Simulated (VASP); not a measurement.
# Driving VASP from ASE on YSi

Do ASE scripts that read YSi from different structure formats give one answer, and do several routes find one equilibrium volume? All runs use LDA. Left out of this account: 1 further run (fields: a reference on another mesh). The start is a computed cell from the Materials Project.

Program: VASP 6.6.1. Level of theory: LDA; plane waves and PAW (Y_sv, Si). Results are calculated unless marked as measured.

## 1. Set-up

It takes space group Cmcm (No. 63, orthorhombic). The conventional cell has a = 4.287 Å, b = 10.568 Å, c = 3.834 Å, α = 90.00°, β = 90.00°, γ = 90.00°. Nearest to Y lie 7 Si at 2.96 to 3.13 Å. Nearest to Si lie 2 Si at 2.49 Å and 7 Y at 2.96 to 3.13 Å. Farther neighbours are not listed.

Coordinates:

```xyz
4
Lattice="2.1433 -5.2838 0.0000 2.1433 5.2838 0.0000 0.0000 0.0000 3.8337" Properties=species:S:1:pos:R:3 pbc="T T T"
Y     2.1433    3.7977    0.9584
Y     2.1433   -3.7977    2.8752
Si    2.1433    0.7981    0.9584
Si    2.1433   -0.7981    2.8752
```

## 2. Self-consistent run (LDA, through ASE)

A single point through ASE, with the structure read from an extended xyz file.

run.py

```python
import numpy as np
from ase.calculators.vasp import Vasp
from ase.io import read
from ase.dft.bandgap import bandgap

atoms = read('YSi.xyz')

calc = Vasp(
    xc='lda',
    pp='LDA',
    prec='Accurate',
    encut=400,
    ediff=1e-06,
    nelm=100,
    ismear=-1,
    sigma=0.05,
    lreal=False,
    algo='Normal',
    nbands=21,
    lasph=True,
    lorbit=11,
    lwave=False,
    lcharg=False,
    kpar=4,
    isif=2,
    pp_version='64',
    setups={'Y': '_sv', 'Si': ''},
    kpts=(8, 8, 8),
    gamma=True,
    txt='vasp.out',
)
atoms.calc = calc

print("energy (eV):", round(atoms.get_potential_energy(), 6))
print("Fermi level (eV):", round(calc.get_fermi_level(), 4))
print("forces (eV/A):")
print(np.round(atoms.get_forces(), 4))
print("stress (GPa, Voigt, tension positive):", np.round(atoms.get_stress() * 160.21766, 3))
gap, p1, p2 = bandgap(calc, direct=False)
print("gap on the mesh (eV):", round(gap, 4))
```

YSi.xyz

```xyz
4
Lattice="2.1432990152 -5.2837738283 0.0000000000 2.1432990152 5.2837738283 0.0000000000 0.0000000000 0.0000000000 3.8336549400" Properties=species:S:1:pos:R:3 pbc="T T T"
Y      2.1432990152      3.7976826386      0.9584137350
Y      2.1432990152     -3.7976826386      2.8752412050
Si     2.1432990152      0.7981022011      0.9584137350
Si     2.1432990152     -0.7981022011      2.8752412050
```

Potentials, in the order of the species: Y_sv and Si (LDA family, release 64).

On the command line:

```
$ export ASE_VASP_COMMAND="mpirun -np 4 vasp_std"
$ python run.py
```

What it wrote:

```text
energy (eV): -29.493827
Fermi level (eV): 5.4232
forces (eV/A):
[[ 0.      0.066  -0.    ]
 [ 0.     -0.066   0.    ]
 [ 0.      0.0425  0.    ]
 [ 0.     -0.0425  0.    ]]
stress (GPa, Voigt, tension positive): [ 5.115  4.717  4.693  0.    -0.    -0.   ]
gap on the mesh (eV): 0.0
```

Elapsed: 46 s, on 4 MPI ranks of AMD EPYC 7R43, shared host; peak memory 0.92 GiB; 2.9 min of CPU time.

The logs omit lines about the potential files and the build; timing stands in the text.

ASE turned this into the INCAR:

```
ENCUT = 400.000000
SIGMA = 0.050000
EDIFF = 1.00e-06
ALGO = Normal
PREC = Accurate
ISIF = 2
ISMEAR = -1
KPAR = 4
LORBIT = 11
NBANDS = 21
NELM = 100
LASPH = .TRUE.
LCHARG = .FALSE.
LWAVE = .FALSE.
LREAL = .FALSE.
```

The KPOINTS that ASE wrote:

```
KPOINTS created by Atomic Simulation Environment
0
Gamma
8 8 8
0 0 0
```

VASP's own log, vasp.out:

```text
[banner, memory and clock lines left out]
running    4 mpi-ranks, on    1 nodes
 distrk:  each k-point on    1 cores,    4 groups
 distr:  one band on    1 cores,    1 groups

 POSCAR found type information on POSCAR Y Si
 POSCAR found :  2 types and       4 ions
 LDA part: xc-table for (Slater(with rela. corr.)+CA(PZ))
 , standard interpolation
 POSCAR, INCAR and KPOINTS ok, starting setup
 FFT: planning ... GRIDC
 FFT: planning ... GRID_SOFT
 FFT: planning ... GRID
 WAVECAR not read
 entering main loop
       N       E                     dE             d eps       ncg     rms          rms(c)
DAV:   1     0.102780638463E+03    0.10278E+03   -0.12595E+04  4418   0.110E+03
DAV:   2    -0.211845653394E+02   -0.12397E+03   -0.11936E+03  5177   0.258E+02
DAV:   3    -0.305940670882E+02   -0.94095E+01   -0.92869E+01  7788   0.458E+01
DAV:   4    -0.309356593847E+02   -0.34159E+00   -0.34053E+00  5718   0.905E+00
DAV:   5    -0.309473142798E+02   -0.11655E-01   -0.11653E-01  6666   0.147E+00    0.400E+01
DAV:   6    -0.296234894766E+02    0.13238E+01   -0.33680E+00  5058   0.777E+00    0.283E+01
DAV:   7    -0.295546373939E+02    0.68852E-01   -0.20022E+00  6885   0.625E+00    0.518E+00
DAV:   8    -0.295032556609E+02    0.51382E-01   -0.42833E-01  5074   0.303E+00    0.111E+00
DAV:   9    -0.295026670427E+02    0.58862E-03   -0.22764E-02  6391   0.887E-01    0.287E-01
DAV:  10    -0.295025761645E+02    0.90878E-04   -0.11915E-03  6267   0.226E-01    0.776E-02
DAV:  11    -0.295025626176E+02    0.13547E-04   -0.55581E-05  6590   0.478E-02    0.290E-02
DAV:  12    -0.295025620922E+02    0.52548E-06   -0.71329E-06  5334   0.150E-02
   1 F= -.29502562E+02 E0= -.29493827E+02  d E =-.174705E-01
```

From OUTCAR (step 2):

```text
ion  position               nearest neighbor table
   1  0.141  0.859  0.250-   4 2.96   4 2.96   4 2.96   4 2.96   3 3.00   3 3.13   3 3.13   2 3.54
                             2 3.54   2 3.69   2 3.69   2 3.69   2 3.69
   2  0.859  0.141  0.750-   3 2.96   3 2.96   3 2.96   3 2.96   4 3.00   4 3.13   4 3.13   1 3.54
                             1 3.54   1 3.69   1 3.69   1 3.69   1 3.69
   3  0.424  0.576  0.250-   4 2.49   4 2.49   2 2.96   2 2.96   2 2.96   2 2.96   1 3.00   1 3.13
                             1 3.13
   4  0.576  0.424  0.750-   3 2.49   3 2.49   1 2.96   1 2.96   1 2.96   1 2.96   2 3.00   2 3.13
                             2 3.13

  LATTYP: Found a base centered orthorhombic cell.
 ALAT       =     4.2865980304
 B/A-ratio  =     2.4652527673
 C/A-ratio  =     0.8943350678

 Subroutine GETGRP returns: Found  8 space group operations
 (whereof  4 operations were pure point group operations)

The static configuration has the point symmetry C_2h.
 The point group associated with its full space group is D_2h.

 Found    105 irreducible k-points:

   k-points           NKPTS =    105   k-points in BZ     NKDIM =    105   number of bands    NBANDS=     21

   dimension x,y,z NGX =    40 NGY =   40 NGZ =   28
   dimension x,y,z NGXF=    80 NGYF=   80 NGZF=   56

   ENCUT  =  400.0 eV  29.40 Ry    5.42 a.u.   9.30  9.30  6.25*2*pi/ulx,y,z

   NELECT =      30.0000    total number of electrons

 k-points in reciprocal lattice and weights: KPOINTS created by Atomic Simulation Env
   0.00000000  0.00000000  0.00000000       0.002
   0.12500000  0.00000000  0.00000000       0.008
   0.25000000  0.00000000  0.00000000       0.008
   0.37500000  0.00000000  0.00000000       0.008
   0.50000000  0.00000000  0.00000000       0.004
   0.12500000  0.12500000  0.00000000       0.004
   0.25000000  0.12500000  0.00000000       0.008
   0.37500000  0.12500000  0.00000000       0.008
   0.50000000  0.12500000  0.00000000       0.008
[...]
-0.37500000  0.37500000  0.50000000       0.004
   0.50000000  0.50000000  0.50000000       0.002

 average (electrostatic) potential at core
       1 -34.7161       2 -34.7161       3 -85.2744       4 -85.2744

 E-fermi :   5.4232

 k-point     1 :       0.0000    0.0000    0.0000
  band No.  band energies     occupation
    ...
     10      -0.5548      2.00000
     11       2.6284      2.00000
     12       3.0740      2.00000
     13       3.7706      2.00000
     14       4.1423      2.00000
     15       5.6117      0.04506
     16       6.1608      0.00000
     17       7.1267      0.00000
     18       7.9353      0.00000
     19       7.9488      0.00000
    ...

 k-point     2 :       0.1250    0.0000    0.0000
  band No.  band energies     occupation
    ...
     10      -0.4696      2.00000
     11       2.0160      2.00000
     12       3.5461      2.00000
     13       3.6793      2.00000
     14       4.1520      2.00000
     15       5.7266      0.00462
     16       5.9426      0.00006
     17       6.7660      0.00000
     18       7.2058      0.00000
     19       8.1543      0.00000
    ...

 k-point     3 :       0.2500    0.0000    0.0000
  band No.  band energies     occupation
    ...
     10      -0.2621      2.00000
     11       1.4472      2.00000
     12       3.4399      2.00000
     13       3.5784      2.00000
     14       3.9361      2.00000
     15       5.7238      0.00489
     16       6.3349      0.00000
     17       6.5380      0.00000
     18       6.8949      0.00000
     19       7.3786      0.00000
    ...

  Total       -2.7718727     -2.5564950     -2.5434994      0.0000000     -0.0000000      0.0000000
  in kB      -51.1462573    -47.1721343    -46.9323411      0.0000000     -0.0000000      0.0000000
  external PRESSURE =     -48.4169109 kB  Pullay stress =       0.0000000 kB

  energy-cutoff  :      400.00
  volume of cell :       86.83
      direct lattice vectors                 reciprocal lattice vectors
     2.143299015 -5.283773828  0.000000000     0.233285228 -0.094629334  0.000000000
     2.143299015  5.283773828  0.000000000     0.233285228  0.094629334  0.000000000
     0.000000000  0.000000000  3.833654940     0.000000000  0.000000000  0.260847681

 POSITION                                       TOTAL-FORCE (eV/Angst)
 -----------------------------------------------------------------------------------
      2.14330      3.79768      0.95841         0.000000      0.066020     -0.000000
      2.14330     -3.79768      2.87524         0.000000     -0.066020      0.000000
      2.14330      0.79810      0.95841         0.000000      0.042539      0.000000
      2.14330     -0.79810      2.87524         0.000000     -0.042539      0.000000
 -----------------------------------------------------------------------------------
    total drift:                               -0.000000      0.000000     -0.000000

  FREE ENERGIE OF THE ION-ELECTRON SYSTEM (eV)
  ---------------------------------------------------
  free  energy   TOTEN  =       -29.5025620922 eV

  energy  without entropy=      -29.4850916397  energy(sigma->0) =      -29.49382687

 total charge
# of ion       s       p       d       f       tot
--------------------------------------------------
    1        2.187   6.366   1.076   0.026   9.655
    2        2.187   6.366   1.076   0.026   9.655
    3        0.769   0.904   0.000   0.000   1.674
    4        0.769   0.904   0.000   0.000   1.674
--------------------------------------------------
tot          5.913  14.540   2.152   0.053  22.657

[... 3 further parts left out ...]
```

At this level the cell is under a tension of 4.8 GPa, so at these settings it is away from equilibrium.

This step gave:

```yaml
scf_cycles: 12
electrons: 30
bands: 21
irreducible_k_points: 105
symmetry_operations: 8
free_energy_toten: -29.50 eV
energy_at_zero_smearing: -29.49 eV
fermi_energy: 5.423 eV
pressure: -4.842 GPa
metallic: yes
```

Force by atom:

```tsv
atom	x (eV/Å)	y (eV/Å)	z (eV/Å)	size
Y1	0.0000	0.0660	0.0000	0.0660
Y2	0.0000	-0.0660	0.0000	0.0660
Si3	0.0000	0.0425	0.0000	0.0425
Si4	0.0000	-0.0425	0.0000	0.0425
```

The pressure is -4.84 GPa and the largest force 0.066 eV/Å, so the cell is not at a minimum at these settings.

## 3. A single point (LDA, through ASE)

System of this step: YSi. The structure is orthorhombic, space group Cmcm (No. 63). Conventional cell: a = 4.287 Å, b = 10.568 Å, c = 3.834 Å, α = 90.00°, β = 90.00°, γ = 90.00°. Nearest to Y lie 7 Si at 2.96 to 3.13 Å. Nearest to Si lie 2 Si at 2.49 Å and 7 Y at 2.96 to 3.13 Å. Farther neighbours are not listed.

The single point through ASE, with the structure read from a CIF with its space group. The file expands to the conventional cell of 8 atoms, on a 5×2×5 mesh.

run.py, as its differences from that of step 2:

```diff
@@ -5,3 +5,3 @@
 
-atoms = read('YSi.xyz')
+atoms = read('YSi.cif')
 
@@ -18,3 +18,3 @@
     algo='Normal',
-    nbands=21,
+    nbands=38,
     lasph=True,
@@ -27,3 +27,3 @@
     setups={'Y': '_sv', 'Si': ''},
-    kpts=(8, 8, 8),
+    kpts=(5, 2, 5),
     gamma=True,
```

YSi.cif

```cif
data_YSi
_cell_length_a 4.28659803
_cell_length_b 10.56754766
_cell_length_c 3.83365494
_cell_angle_alpha 90.00000000
_cell_angle_beta 90.00000000
_cell_angle_gamma 90.00000000
_space_group_name_H-M_alt 'Cmcm'
_space_group_name_Hall '-C 2c 2'
_space_group_IT_number 63
loop_
_space_group_symop_operation_xyz
'x,y,z'
'-x,-y,-z'
'-x,-y,z+1/2'
'x,y,-z+1/2'
'x,-y,-z'
'-x,y,z'
'-x,y,-z+1/2'
'x,-y,z+1/2'
'x+1/2,y+1/2,z'
'-x+1/2,-y+1/2,-z'
'-x+1/2,-y+1/2,z+1/2'
'x+1/2,y+1/2,-z+1/2'
'x+1/2,-y+1/2,-z'
'-x+1/2,y+1/2,z'
'-x+1/2,y+1/2,-z+1/2'
'x+1/2,-y+1/2,z+1/2'
loop_
_atom_site_label
_atom_site_type_symbol
_atom_site_symmetry_multiplicity
_atom_site_Wyckoff_symbol
_atom_site_fract_x
_atom_site_fract_y
_atom_site_fract_z
_atom_site_occupancy
Y1 Y 4 c 0.5000000000 0.3593721800 0.7500000000 1
Si1 Si 4 c 0.5000000000 0.0755238800 0.7500000000 1
```

What it wrote:

```text
energy (eV): -58.911039
Fermi level (eV): 5.2764
forces (eV/A):
[[-0.      0.1212  0.    ]
 [ 0.     -0.1212  0.    ]
 [-0.      0.1212  0.    ]
 [-0.     -0.1212  0.    ]
 [ 0.      0.0221  0.    ]
 [-0.     -0.0221 -0.    ]
 [ 0.      0.0221 -0.    ]
 [-0.     -0.0221 -0.    ]]
stress (GPa, Voigt, tension positive): [ 5.196  5.129  4.002 -0.    -0.    -0.   ]
gap on the mesh (eV): 0.0
```

Run time: 30 s. Hardware: 4 MPI ranks; peak memory 0.77 GiB; 1.9 min of CPU time.

The INCAR that ASE wrote:

```
ENCUT = 400.000000
SIGMA = 0.050000
EDIFF = 1.00e-06
ALGO = Normal
PREC = Accurate
ISIF = 2
ISMEAR = -1
KPAR = 4
LORBIT = 11
NBANDS = 38
NELM = 100
LASPH = .TRUE.
LCHARG = .FALSE.
LWAVE = .FALSE.
LREAL = .FALSE.
```

ASE turned this into the KPOINTS:

```
KPOINTS created by Atomic Simulation Environment
0
Gamma
5 2 5
0 0 0
```

VASP's own log, vasp.out:

```text
[banner, memory and clock lines left out]
running    4 mpi-ranks, on    1 nodes
 distrk:  each k-point on    1 cores,    4 groups
 distr:  one band on    1 cores,    1 groups

 POSCAR found type information on POSCAR Y Si
 POSCAR found :  2 types and       8 ions
 LDA part: xc-table for (Slater(with rela. corr.)+CA(PZ))
 , standard interpolation
 POSCAR, INCAR and KPOINTS ok, starting setup
 FFT: planning ... GRIDC
 FFT: planning ... GRID_SOFT
 FFT: planning ... GRID
 WAVECAR not read
 entering main loop
       N       E                     dE             d eps       ncg     rms          rms(c)
DAV:   1     0.266859362068E+03    0.26686E+03   -0.24834E+04  1368   0.123E+03
DAV:   2    -0.354172555025E+02   -0.30228E+03   -0.29354E+03  1610   0.308E+02
DAV:   3    -0.601936508386E+02   -0.24776E+02   -0.24453E+02  2136   0.585E+01
DAV:   4    -0.618473620699E+02   -0.16537E+01   -0.16462E+01  2000   0.147E+01
DAV:   5    -0.619110878385E+02   -0.63726E-01   -0.63704E-01  1930   0.281E+00    0.565E+01
DAV:   6    -0.591672569729E+02    0.27438E+01   -0.77473E+00  1514   0.876E+00    0.403E+01
DAV:   7    -0.591543978688E+02    0.12859E-01   -0.55964E+00  1994   0.775E+00    0.507E+00
DAV:   8    -0.589432418619E+02    0.21116E+00   -0.14978E+00  1584   0.417E+00    0.136E+00
DAV:   9    -0.589456096891E+02   -0.23678E-02   -0.93021E-02  1898   0.129E+00    0.550E-01
DAV:  10    -0.589451133111E+02    0.49638E-03   -0.44227E-03  1814   0.259E-01    0.283E-01
DAV:  11    -0.589450361104E+02    0.77201E-04   -0.57240E-04  1714   0.132E-01    0.436E-02
DAV:  12    -0.589450417376E+02   -0.56273E-05   -0.57584E-05  2032   0.274E-02    0.425E-02
DAV:  13    -0.589450421092E+02   -0.37155E-06   -0.74554E-06  1386   0.134E-02
   1 F= -.58945042E+02 E0= -.58911039E+02  d E =-.680067E-01
```

Parts of OUTCAR (step 3):

```text
  LATTYP: Found a simple orthorhombic cell.
 ALAT       =     3.8336549400
 B/A-ratio  =     1.1181491546
 C/A-ratio  =     2.7565202986

 Found     18 irreducible k-points:

   k-points           NKPTS =     18   k-points in BZ     NKDIM =     18   number of bands    NBANDS=     38

   dimension x,y,z NGX =    28 NGY =   70 NGZ =   28
   dimension x,y,z NGXF=    56 NGYF=  140 NGZF=   56

   ENCUT  =  400.0 eV  29.40 Ry    5.42 a.u.   6.99 17.23  6.25*2*pi/ulx,y,z

   NELECT =      60.0000    total number of electrons

 E-fermi :   5.2764

 k-point     1 :       0.0000    0.0000    0.0000
  band No.  band energies     occupation
    ...
     25       3.5834      2.00000
     26       3.7918      2.00000
     27       4.1460      2.00000
     28       4.3162      2.00000
     29       4.7280      1.99997
     30       5.6224      0.00197
     31       6.1573      0.00000
     32       6.7804      0.00000
     33       7.1197      0.00000
     34       7.1382      0.00000
    ...

 k-point     2 :       0.2000    0.0000    0.0000
  band No.  band energies     occupation
    ...
     25       3.5896      2.00000
     26       3.7745      2.00000
     27       4.0030      2.00000
     28       4.6734      1.99999
     29       5.0242      1.98719
     30       5.5895      0.00381
     31       5.9870      0.00000
     32       6.3367      0.00000
     33       6.6039      0.00000
     34       6.7348      0.00000
    ...

  Total       -5.6320046     -5.5598231     -4.3376133      0.0000000     -0.0000000      0.0000000
  in kB      -51.9605320    -51.2945898    -40.0185563      0.0000000     -0.0000000      0.0000000
  external PRESSURE =     -47.7578927 kB  Pullay stress =       0.0000000 kB

  energy-cutoff  :      400.00
  volume of cell :      173.66
      direct lattice vectors                 reciprocal lattice vectors
     4.286598030  0.000000000  0.000000000     0.233285228  0.000000000  0.000000000
     0.000000000 10.567547660  0.000000000     0.000000000  0.094629334  0.000000000
     0.000000000  0.000000000  3.833654940     0.000000000  0.000000000  0.260847681

 POSITION                                       TOTAL-FORCE (eV/Angst)
 -----------------------------------------------------------------------------------
      2.14330      3.79768      2.87524        -0.000000      0.121155      0.000000
      2.14330      6.76987      0.95841         0.000000     -0.121155      0.000000
      0.00000      9.08146      2.87524        -0.000000      0.121155      0.000000
      0.00000      1.48609      0.95841        -0.000000     -0.121155      0.000000
      2.14330      0.79810      2.87524         0.000000      0.022135      0.000000
      2.14330      9.76945      0.95841        -0.000000     -0.022135     -0.000000
      0.00000      6.08188      2.87524         0.000000      0.022135     -0.000000
      0.00000      4.48567      0.95841        -0.000000     -0.022135     -0.000000
 -----------------------------------------------------------------------------------
    total drift:                                0.000000      0.000000      0.000000

  FREE ENERGIE OF THE ION-ELECTRON SYSTEM (eV)
  ---------------------------------------------------
  free  energy   TOTEN  =       -58.9450421092 eV

  energy  without entropy=      -58.8770354208  energy(sigma->0) =      -58.91103876

 total charge
# of ion       s       p       d       f       tot
--------------------------------------------------
    1        2.186   6.366   1.077   0.027   9.656
    2        2.186   6.366   1.077   0.027   9.656
    3        2.186   6.366   1.077   0.027   9.656
    4        2.186   6.366   1.077   0.027   9.656
    5        0.768   0.907   0.000   0.000   1.675
    6        0.768   0.907   0.000   0.000   1.675
    7        0.768   0.907   0.000   0.000   1.675
    8        0.768   0.907   0.000   0.000   1.675
--------------------------------------------------
tot         11.815  29.092   4.309   0.106  45.323

[... 2 parts as in an earlier step ...]

[... 7 further parts left out ...]
```

The k-mesh is coarse for a metal.

This step gave:

```
SCF cycles              : 13
electrons               : 60
bands                   : 38
irreducible k-points    : 18
free energy (TOTEN)     : -58.9450 eV
energy at zero smearing : -58.9110 eV
Fermi energy            : 5.276 eV
pressure                : -4.776 GPa
```

Force by atom:

```tsv
atom	x (eV/Å)	y (eV/Å)	z (eV/Å)	size
Y1	0.000	0.121	0.000	0.121
Y2	0.000	-0.121	0.000	0.121
Y3	0.000	0.121	0.000	0.121
Y4	0.000	-0.121	0.000	0.121
Si5	0.000	0.022	0.000	0.022
Si6	0.000	-0.022	0.000	0.022
Si7	0.000	0.022	0.000	0.022
Si8	0.000	-0.022	0.000	0.022
```

The energy lies +9.58 meV an atom from the first script, since this cell and mesh sample the zone at other points.

(Part 1 of 3 ends here.)

[Lines on the potential files, build, host, timing and source positions are cut from VASP's logs without a mark.]

[Logs are printed without paths, hosts, clocks, repeated set-up lines and the standing remarks that a program may print on its own settings, such as how far it seeks lower states.]

[Hosts, paths, dates, database ids (printed as entryN), source tags and the programs' standing remarks are cut or masked in the printed files.]

[A measured line is paired with the nearest computed mode of its activity, which favours agreement.]

[In band tables of VASP the shares of atoms and orbitals are scaled to a sum of 1 inside the atoms' spheres.]
